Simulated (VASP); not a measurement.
# NaTiBr3 (Pm-3m) in VASP: further runs

Runs on NaTiBr3. Level: PBEsol. Tasks: single point, relaxation of cell and atoms.

Program: VASP 6.6.1. These are calculated values, not measurements. Logs are shortened: lines on timing, memory, paths and dates and some standing lists are left out, and cuts for length are marked.

## 1. The cell of the first run

The structure is cubic, space group Pm-3m (No. 221). The conventional cell has a = 5.127 Å, b = 5.127 Å, c = 5.127 Å, α = 90.00°, β = 90.00°, γ = 90.00°. Within 4.8 Å of Na (site symmetry m-3m) lie 12 Br at 3.63 Å and 8 Ti at 4.44 Å. Ti (site symmetry m-3m) has 6 Br at 2.56 Å within 3.4 Å. Within 3.4 Å of Br (site symmetry 4/mmm) lie 2 Ti at 2.56 Å.

## 2. Single point, PBEsol

INCAR reads:

```
PREC = Accurate
ENCUT = 520
EDIFF = 1E-7
ISMEAR = -1
SIGMA = 0.02
LREAL = False
LASPH = True
NELM = 80
ALGO = Normal
ISIF = 2
LWAVE = False
LCHARG = False
GGA = PS
NBANDS = 28
```

KPOINTS reads:

```
Automatic mesh
0
Gamma
  4 4 4
```

POSCAR reads:

```
NaTiBr3
1.0
    5.1265751516      0.0000000000      0.0000000000
    0.0000000000      5.1265751516      0.0000000000
    0.0000000000      0.0000000000      5.1265751516
Na Ti Br
1 1 3
Direct
    0.0000000000      0.0000000000      0.0000000000
    0.5000000000      0.5000000000      0.5000000000
    0.5000000000      0.5000000000      0.0000000000
    0.5000000000      0.0000000000      0.5000000000
    0.0000000000      0.5000000000      0.5000000000
```

Potentials or basis: VASP PAW PBE potentials, release 64 (Na_pv, Ti_sv, Br).

The run is started by

```
$ cat potpaw_PBE.64/Na_pv/POTCAR potpaw_PBE.64/Ti_sv/POTCAR potpaw_PBE.64/Br/POTCAR > POTCAR
$ mpirun -np 1 vasp_std > vasp.out
```

OUTCAR:

```text
PREC = Accurate
   ENCUT = 520
   EDIFF = 1E-7
   ISMEAR = -1
   LREAL = False
   LASPH = True
   NELM = 80
   ISIF = 2
   GGA = PS

 ion  position               nearest neighbor table
   1  0.000  0.000  0.000-
   2  0.500  0.500  0.500-   3 2.56   4 2.56   5 2.56   3 2.56   4 2.56   5 2.56
   3  0.500  0.500  0.000-   2 2.56   2 2.56
   4  0.500  0.000  0.500-   2 2.56   2 2.56
   5  0.000  0.500  0.500-   2 2.56   2 2.56

  LATTYP: Found a simple cubic cell.
 ALAT       =     5.1265751516

  Lattice vectors:

 A1 = (   5.1265751516,   0.0000000000,   0.0000000000)
 A2 = (   0.0000000000,   5.1265751516,   0.0000000000)
 A3 = (   0.0000000000,   0.0000000000,   5.1265751516)

Analysis of symmetry for initial positions (statically):
=====================================================================
 Subroutine PRICEL returns:
 Original cell was already a primitive cell.

 Routine SETGRP: Setting up the symmetry group for a
 simple cubic supercell.

 Subroutine GETGRP returns: Found 48 space group operations
 (whereof 48 operations were pure point group operations)
 out of a pool of 48 trial point group operations.

The static configuration has the point symmetry O_h .

Analysis of symmetry for dynamics (positions and initial velocities):
=====================================================================
 Subroutine PRICEL returns:
 Original cell was already a primitive cell.

 Routine SETGRP: Setting up the symmetry group for a
 simple cubic supercell.

 Subroutine GETGRP returns: Found 48 space group operations
 (whereof 48 operations were pure point group operations)
 out of a pool of 48 trial point group operations.

The dynamic configuration has the point symmetry O_h .

 Subroutine INISYM returns: Found 48 space group operations
 (whereof 48 operations are pure point group operations),
 and found     1 'primitive' translations

----------------------------------------------------------------------------------------

                                     Primitive cell

  volume of cell :     134.7355

  direct lattice vectors                    reciprocal lattice vectors
     5.126575152  0.000000000  0.000000000     0.195062000  0.000000000  0.000000000
     0.000000000  5.126575152  0.000000000     0.000000000  0.195062000  0.000000000
     0.000000000  0.000000000  5.126575152     0.000000000  0.000000000  0.195062000

  length of vectors
     5.126575152  5.126575152  5.126575152     0.195062000  0.195062000  0.195062000

  position of ions in fractional coordinates (direct lattice)
     0.000000000  0.000000000  0.000000000
     0.500000000  0.500000000  0.500000000
     0.500000000  0.500000000  0.000000000
     0.500000000  0.000000000  0.500000000
     0.000000000  0.500000000  0.500000000

  ion indices of the primitive-cell ions
   primitive index   ion index
                 1           1
                 2           2
                 3           3
                 4           4
                 5           5

----------------------------------------------------------------------------------------

 KPOINTS: Automatic mesh

Automatic generation of k-mesh.
 Grid dimensions read from file:
 generate k-points for:    4    4    4

 Generating k-lattice:

  Cartesian coordinates                     Fractional coordinates (reciprocal lattice)
     0.048765500  0.000000000  0.000000000     0.250000000  0.000000000  0.000000000
     0.000000000  0.048765500  0.000000000     0.000000000  0.250000000  0.000000000
     0.000000000  0.000000000  0.048765500     0.000000000  0.000000000  0.250000000

  Length of vectors
     0.048765500  0.048765500  0.048765500

  Shift w.r.t. Gamma in fractional coordinates (k-lattice)
     0.000000000  0.000000000  0.000000000

 Subroutine IBZKPT returns following result:
 ===========================================

 Found     10 irreducible k-points:

 Following reciprocal coordinates:
            Coordinates               Weight
  0.000000  0.000000  0.000000      1.000000
  0.250000  0.000000  0.000000      6.000000
  0.500000  0.000000  0.000000      3.000000
  0.250000  0.250000  0.000000     12.000000
  0.500000  0.250000  0.000000     12.000000
  0.500000  0.500000  0.000000      3.000000
  0.250000  0.250000  0.250000      8.000000
  0.500000  0.250000  0.250000     12.000000
  0.500000  0.500000  0.250000      6.000000
  0.500000  0.500000  0.500000      1.000000
   k-points           NKPTS =     10   k-points in BZ     NKDIM =     10   number of bands    NBANDS=     28
   number of dos      NEDOS =    301   number of ions     NIONS =      5
   total plane-waves  NPLWV =  64000
   dimension x,y,z NGX =    40 NGY =   40 NGZ =   40
   dimension x,y,z NGXF=    80 NGYF=   80 NGZF=   80
   ions per type =               1   1   3
   NGX,Y,Z   is equivalent  to a cutoff of  12.97, 12.97, 12.97 a.u.
   NGXF,Y,Z  is equivalent  to a cutoff of  25.94, 25.94, 25.94 a.u.
 SYSTEM =  unknown system
   PREC   = accura    normal or accurate (medium, high low for compatibility)
   ISTART =      0    job   : 0-new  1-cont  2-samecut
   ICHARG =      2    charge: 1-file 2-atom 10-const
   ISPIN  =      1    spin polarized calculation?
   LNONCOLLINEAR =      F non collinear calculations
   LSORBIT =      F    spin-orbit coupling
   LASPH  =      T    aspherical Exc in radial PAW
   ENCUT  =  520.0 eV  38.22 Ry    6.18 a.u.   9.53  9.53  9.53*2*pi/ulx,y,z
   NELM   =     80;   NELMIN=  2; NELMDL= -5     # of ELM steps
   EDIFF  = 0.1E-06   stopping-criterion for ELM
   LREAL  =      F    real-space projection
   EDIFFG = 0.1E-05   stopping-criterion for IOM
   NSW    =      0    number of steps for IOM
   IBRION =     -1    ionic relax: 0-MD 1-quasi-New 2-CG
   NFREE  =      0    steps in history (QN), initial steepest desc. (CG)
   ISIF   =      2    stress and relaxation
   ISYM   =      2    0-nonsym 1-usesym 2-fastsym
   POTIM  = 0.5000    time-step for ionic-motion
   TEBEG  =    0.0;   TEEND  =   0.0 temperature during run
   PSTRESS=    0.0 pullay stress
   NELECT =      40.0000    total number of electrons
   NUPDOWN=      -1.0000    fix difference up-down
   EMIN   =  10.00;   EMAX   =-10.00  energy-range for DOS
   EFERMI =   0.00;   METHOD = LEGACY
   ISMEAR =    -1;   SIGMA  =   0.02  broadening in eV -4-tet -1-fermi 0-gaus
   EFERMI_NEDOS =   21; number of points for ismear=-14 and -15
   IALGO  =     38    algorithm
   IMIX   =      4    mixing-type and parameters
     AMIX     =   0.40;   BMIX     =  1.00
     AMIX_MAG =   1.60;   BMIX_MAG =  1.00
  volume/ion in A,a.u.               =      26.95       181.85
  Fermi-wavevector in a.u.,A,eV,Ry     =   1.092113  2.063794 16.227810  1.192710
  Thomas-Fermi vector in A             =   2.228372
   LORBIT       =      0    0 simple, 1 ext, 2 COOP (PROOUT), +10 PAW based schemes
   GGA     = PS    functional components
   LHFCALC =     F    Hartree Fock is set to
   AEXX    =    0.0000 exact exchange contribution
   IVDW    =     0    specifies the selected vdW correction
   LEPSILON=     F    determine dielectric tensor
   LRPA    =     F    only Hartree local field effects (RPA)
 non-spin polarized calculation
  energy-cutoff  :      520.00
  volume of cell :      134.74
 maximum number of plane-waves:      3695
 NGX is ok and might be reduce to    40
   NGX = 19   NGY = 19   NGZ = 19

 number of electron      40.0000023 magnetization

 Free energy of the ion-electron system (eV)
  ---------------------------------------------------
  ext. energy  EPLUGINS =         0.00000000
  ---------------------------------------------------
  free energy    TOTEN  =       -20.28957285 eV

  energy without entropy =      -20.28307766  energy(sigma->0) =      -20.28632526

 E-fermi :   4.1441     XC(G=0):  -8.5672

 val. band max:        4.1421804829   @ k =   0.2500   0.2500   0.2500
 cond. band min:       4.2574598432   @ k =   0.2500   0.2500   0.0000
 fundamental gap:      0.1152793603
 Fermi energy:         4.1440948477

 k-point     1 :       0.0000    0.0000    0.0000
  band No.  band energies     occupation
      1     -53.4300      2.00000
      2     -29.8624      2.00000
      3     -29.8624      2.00000
      4     -29.8624      2.00000
      5     -22.1407      2.00000
      6     -22.1407      2.00000
[... 20 lines left out ...]
     27       7.8169      0.00000
     28       7.8169      0.00000

 k-point     2 :       0.2500    0.0000    0.0000
  band No.  band energies     occupation
      1     -53.4300      2.00000
      2     -29.8642      2.00000
      3     -29.8623      2.00000
      4     -29.8623      2.00000
      5     -22.1410      2.00000
      6     -22.1407      2.00000
[... 20 lines left out ...]
     27       7.8951      0.00000
     28       8.6729      0.00000

 k-point     3 :       0.5000    0.0000    0.0000
  band No.  band energies     occupation
      1     -53.4300      2.00000
      2     -29.8661      2.00000
      3     -29.8622      2.00000
      4     -29.8622      2.00000
      5     -22.1412      2.00000
      6     -22.1407      2.00000
[... 20 lines left out ...]
     27       9.1069      0.00000
     28       9.1069      0.00000

 k-point     4 :       0.2500    0.2500    0.0000
  band No.  band energies     occupation
      1     -53.4300      2.00000
      2     -29.8641      2.00000
      3     -29.8641      2.00000
      4     -29.8622      2.00000
      5     -22.1409      2.00000
      6     -22.1409      2.00000
[... 144 lines left out ...]
     27       8.1760      0.00000
     28       9.6023      0.00000

 k-point     9 :       0.5000    0.5000    0.2500
  band No.  band energies     occupation
      1     -53.4300      2.00000
      2     -29.8659      2.00000
      3     -29.8659      2.00000
      4     -29.8639      2.00000
      5     -22.1411      2.00000
      6     -22.1411      2.00000
[... 20 lines left out ...]
     27       8.3096      0.00000
     28       9.0853      0.00000

 k-point    10 :       0.5000    0.5000    0.5000
  band No.  band energies     occupation
      1     -53.4300      2.00000
      2     -29.8658      2.00000
      3     -29.8658      2.00000
      4     -29.8658      2.00000
      5     -22.1410      2.00000
      6     -22.1410      2.00000
[... 20 lines left out ...]
     27       7.8392      0.00000
     28       7.8392      0.00000

------------------------ aborting loop because EDIFF is reached ----------------------------------------

  FORCE on cell =-STRESS in cart. coord.  units (eV):
  Direction    XX          YY          ZZ          XY          YZ          ZX
  --------------------------------------------------------------------------------------
  -------------------------------------------------------------------------------------
  Total        0.0460847      0.0460847      0.0460847     -0.0000000      0.0000000      0.0000000
  in kB        0.5480060      0.5480060      0.5480060     -0.0000000      0.0000000      0.0000000
  external PRESSURE =       0.5480060 kB  Pullay stress =       0.0000000 kB

 VOLUME and BASIS-vectors are now :
 -----------------------------------------------------------------------------
  energy-cutoff  :      520.00
  volume of cell :      134.74
      direct lattice vectors                 reciprocal lattice vectors
     5.126575152  0.000000000  0.000000000     0.195062000  0.000000000  0.000000000
     0.000000000  5.126575152  0.000000000     0.000000000  0.195062000  0.000000000
     0.000000000  0.000000000  5.126575152     0.000000000  0.000000000  0.195062000

 POSITION                                       TOTAL-FORCE (eV/Angst)
 -----------------------------------------------------------------------------------
      0.00000      0.00000      0.00000         0.000000      0.000000      0.000000
      2.56329      2.56329      2.56329         0.000000      0.000000      0.000000
      2.56329      2.56329      0.00000         0.000000      0.000000      0.000000
      2.56329      0.00000      2.56329         0.000000      0.000000      0.000000
      0.00000      2.56329      2.56329         0.000000      0.000000      0.000000
 -----------------------------------------------------------------------------------
    total drift:                                0.000000      0.000000     -0.000000

  FREE ENERGIE OF THE ION-ELECTRON SYSTEM (eV)
  ---------------------------------------------------
  free  energy   TOTEN  =       -20.2895728536 eV

  energy  without entropy=      -20.2830776589  energy(sigma->0) =      -20.28632526
```

Wall time 90 s (1 thread of Intel Xeon 8259CL, shared host); peak memory 0.24 GiB.

Results:

```yaml
Free_energy: -20.2896 eV
Pressure: 0.1 GPa
Band_gap_on_the_k_mesh: zero (bands 20 and 21 overlap by 1.33 eV)
```

Levels at points of the mesh, in eV from the Fermi level:
```
           k point  band 17  band 18  band 19  band 20  band 21  band 22  band 23  band 24
(0.00, 0.00, 0.00)    -3.71    -3.71    -3.71    -0.71    -0.71    -0.71    -0.01     0.34
(0.50, 0.00, 0.00)    -4.45    -3.86    -3.86    -0.66     0.35     0.46     0.46     1.02
(0.50, 0.50, 0.00)    -4.85    -4.85    -3.21     0.47     0.47     0.60     0.75     2.39
(0.50, 0.50, 0.50)    -3.20    -3.20    -3.20     0.62     0.80     0.80     0.80     3.30
```

Caveat: the PAW data sets were made with another functional, which shifts forces and pressure a little; semilocal functionals often make such compounds metallic where correlation or magnetic order opens a gap, which also shifts bond lengths.

## 3. Relaxation of cell and atoms, PBEsol

This run uses another cell than the first one, of 32.64 Å³/atom.

INCAR reads:

```
SYSTEM = NaTiBr3
ALGO     = Normal         ! electronic algorithm
EDIFF    = 1E-6           ! SCF threshold, eV
EDIFFG   = -0.01          ! ionic threshold
ENCUT    = 600            ! plane-wave cutoff, eV
GGA      = PS             ! functional
IBRION   = 2              ! ionic algorithm
ISIF     = 3              ! what is computed and relaxed
ISMEAR   = -1             ! smearing method
LASPH    = .True.         ! aspherical terms in the spheres
LCHARG   = .False.        ! write CHGCAR
LREAL    = .False.        ! projectors in reciprocal space
LWAVE    = .False.        ! write WAVECAR
NELM     = 80             ! most SCF steps
NSW      = 100            ! ionic steps
PREC     = Accurate       ! precision mode
SIGMA    = 0.02           ! smearing width, eV
```

KPOINTS reads:

```
k-points
0
Gamma
  4 4 4
  0 0 0
```

POSCAR, as its differences from that of step 2:

```diff
@@ -2,5 +2,5 @@
 1.0
-    5.1265751516      0.0000000000      0.0000000000
-    0.0000000000      5.1265751516      0.0000000000
-    0.0000000000      0.0000000000      5.1265751516
+    5.4648000000      0.0000000000      0.0000000000
+    0.0000000000      5.4648000000      0.0000000000
+    0.0000000000      0.0000000000      5.4648000000
 Na Ti Br
```

Potentials or basis: VASP PAW PBE potentials, release 64 (Na_pv, Ti_sv, Br).

The run is started by

```
$ cat potpaw_PBE.64/Na_pv/POTCAR potpaw_PBE.64/Ti_sv/POTCAR potpaw_PBE.64/Br/POTCAR > POTCAR
$ mpirun -np 1 vasp_std > vasp.out
```

Run time: 5.8 min. Hardware: 1 thread of Intel Xeon 8259CL, shared host; peak memory 0.37 GiB.

Results (log left out):

```
Free energy                           : -20.2941 eV
Relaxed volume                        : 26.96 Å³/atom
Relaxed cell                          : a = 5.127 Å, b = 5.127 Å, c = 5.127 Å, α = 90.00°, β = 90.00°, γ = 90.00°
Space group after relaxing (to 0.1 Å) : Pm-3m (No. 221)
Energy gained by relaxing             : 97.7 meV/atom
Ionic steps                           : 4
Pressure after relaxing               : 0.0 GPa
Band gap on the k mesh                : zero (bands 20 and 21 overlap by 1.33 eV)
```

The path:
```
step  energy change (eV)  largest force (eV/Å)  pressure (GPa)  volume (Å³)
   1              0.0000                0.0000           -4.59       163.20
   2             -0.4473                0.0000           -1.75       142.09
   3             -0.4882                0.0000           -0.18       135.48
   4             -0.4885                0.0000            0.03       134.79
```

Final structure:
```xyz
5
Lattice="5.1273 0.0000 0.0000 0.0000 5.1273 0.0000 0.0000 0.0000 5.1273" Properties=species:S:1:pos:R:3 pbc="T T T"
Na    0.0000    0.0000    0.0000
Ti    2.5636    2.5636    2.5636
Br    2.5636    2.5636    0.0000
Br    2.5636    0.0000    2.5636
Br    0.0000    2.5636    2.5636
```

Levels at points of the mesh, in eV from the Fermi level:
```
           k point  band 17  band 18  band 19  band 20  band 21  band 22  band 23  band 24
(0.00, 0.00, 0.00)    -3.71    -3.71    -3.71    -0.71    -0.71    -0.71     0.00     0.34
(0.50, 0.00, 0.00)    -4.45    -3.86    -3.86    -0.66     0.35     0.46     0.46     1.02
(0.50, 0.50, 0.00)    -4.85    -4.85    -3.21     0.47     0.47     0.60     0.75     2.39
(0.50, 0.50, 0.50)    -3.20    -3.20    -3.20     0.62     0.80     0.80     0.80     3.29
```

Caveat: the volume moved by over 15 % at a fixed basis, so the end points are rough; the PAW data sets were made with another functional, which shifts forces and pressure a little; semilocal functionals often make such compounds metallic where correlation or magnetic order opens a gap, which also shifts bond lengths.

The gap in the log of VASP goes by the Fermi energy; the results here count the filled bands.